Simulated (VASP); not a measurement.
Method: vdW-DF-cx, VASP's PBE PAW potentials (set 64) (plane waves; VASP).

Input for VASP

### KPOINTS
```
k-points along high-symmetry lines
10
Line-mode
Reciprocal
  0.000000   0.000000   0.000000 ! GAMMA
  0.000000   0.500000   0.000000 ! M

  0.000000   0.500000   0.000000 ! M
 -0.333333   0.666667   0.000000 ! K

 -0.333333   0.666667   0.000000 ! K
  0.000000   0.000000   0.000000 ! GAMMA

  0.000000   0.000000   0.000000 ! GAMMA
  0.000000   0.000000   0.500000 ! A

  0.000000   0.000000   0.500000 ! A
  0.000000   0.500000   0.500000 ! L

  0.000000   0.500000   0.500000 ! L
 -0.333333   0.666667   0.500000 ! H

 -0.333333   0.666667   0.500000 ! H
  0.000000   0.000000   0.500000 ! A

  0.000000   0.500000   0.500000 ! L
  0.000000   0.500000   0.000000 ! M

 -0.333333   0.666667   0.500000 ! H
 -0.333333   0.666667   0.000000 ! K
```

INCAR:
```
# general
SYSTEM    =  Dy
PREC      =  Accurate
ENCUT     =  520
LREAL     =  .FALSE.
LASPH     =  .TRUE.
ICHARG    =  11

# electronic loop
EDIFF     =  1E-7
NELM      =  100
ALGO      =  Normal
LMAXMIX   =  6

# smearing
ISMEAR    =  0
SIGMA     =  0.05

# functional
GGA       =  CX
LUSE_VDW  =  .TRUE.
AGGAC     =  0.0

# output
LWAVE     =  .FALSE.
LCHARG    =  .FALSE.
LORBIT    =  11
```

File POSCAR:
```
Dy
1
    1.7783054479    -3.0801151931     0.0000000000
    1.7783054479     3.0801151931     0.0000000000
    0.0000000000     0.0000000000     5.5045622904
Dy
2
Direct
  0.3333330000   0.6666670000   0.2500000000
  0.6666670000   0.3333330000   0.7500000000
```

POTCAR, in this order: Dy_3 (PBE.64 set). Program: vasp_std. Read from the step before: CHGCAR.

The resulting files:

File OSZICAR:
```
       N       E                     dE             d eps       ncg     rms          rms(c)
DAV:   1     0.548591187798E+02    0.54859E+02   -0.88567E+03  2348   0.125E+03
DAV:   2    -0.124514914785E+01   -0.56104E+02   -0.54854E+02  2360   0.310E+02
DAV:   3    -0.459008278196E+01   -0.33449E+01   -0.30982E+01  3226   0.415E+01
DAV:   4    -0.471089127599E+01   -0.12081E+00   -0.11827E+00  3038   0.845E+00
DAV:   5    -0.471577165006E+01   -0.48804E-02   -0.48686E-02  3301   0.113E+00
DAV:   6    -0.471588372307E+01   -0.11207E-03   -0.11206E-03  3299   0.152E-01
DAV:   7    -0.471588523081E+01   -0.15077E-05   -0.15076E-05  3377   0.160E-02
DAV:   8    -0.471588525727E+01   -0.26460E-07   -0.26753E-07  2860   0.197E-03
   1 F= -.47158853E+01 E0= -.47128585E+01  d E =-.605344E-02
```

### OUTCAR
```
 val. band max:        3.3454852221   @ k =  -0.0741   0.5370   0.0000

 cond. band min:       3.3529807467   @ k =  -0.0741   0.5370   0.5000



 k-point     1 :       0.0000    0.0000    0.0000
  band No.  band energies     occupation
      1     -20.3287      2.00000
      2     -19.6535      2.00000
      3     -19.6535      2.00000
      4     -19.5176      2.00000
      5     -19.5176      2.00000
      6     -19.4535      2.00000
      7      -1.9423      2.00000
      8       1.0213      2.00000
      9       4.8305      0.00000
     10       5.0822      0.00000
     11       5.0822      0.00000
     12       5.5973      0.00000
     13       5.8611      0.00000

 k-point     2 :       0.0000    0.0556    0.0000
  band No.  band energies     occupation
      1     -20.3208      2.00000
      2     -19.6692      2.00000
      3     -19.6590      2.00000
      4     -19.5345      2.00000
      5     -19.5194      2.00000
      6     -19.4574      2.00000
      7      -1.8641      2.00000
      8       1.0963      2.00000
      9       4.7173      0.00000
     10       4.8646      0.00000
     11       5.1560      0.00000
     12       5.7507      0.00000
     13       5.7857      0.00000

 k-point     3 :       0.0000    0.1111    0.0000
  band No.  band energies     occupation
      1     -20.2978      2.00000
      2     -19.7142      2.00000
      3     -19.6746      2.00000
      4     -19.5822      2.00000
      5     -19.5248      2.00000
      6     -19.4693      2.00000
      7      -1.6349      2.00000
      8       1.3104      2.00000
      9       4.4071      0.00000
     10       4.4665      0.00000
     11       5.3756      0.00000
     12       5.5237      0.00000
     13       5.9758      0.00000

 k-point     4 :       0.0000    0.1667    0.0000
  band No.  band energies     occupation
      1     -20.2609      2.00000
      2     -19.7835      2.00000
      3     -19.6978      2.00000
      4     -19.6535      2.00000
...
```

The 4f electrons are frozen in the core of the lanthanide potential, so 4f levels and their magnetism are missing. Dy is a metal: bands cross the Fermi level, and the "val. band max" and "cond. band min" in OUTCAR are only the nearest levels below and above it at the sampled k-points, not the edges of a gap. The density is held fixed in this step, so its total energy and stress have no physical meaning.

The compound is Dy in the hcp structure. It was relaxed first.
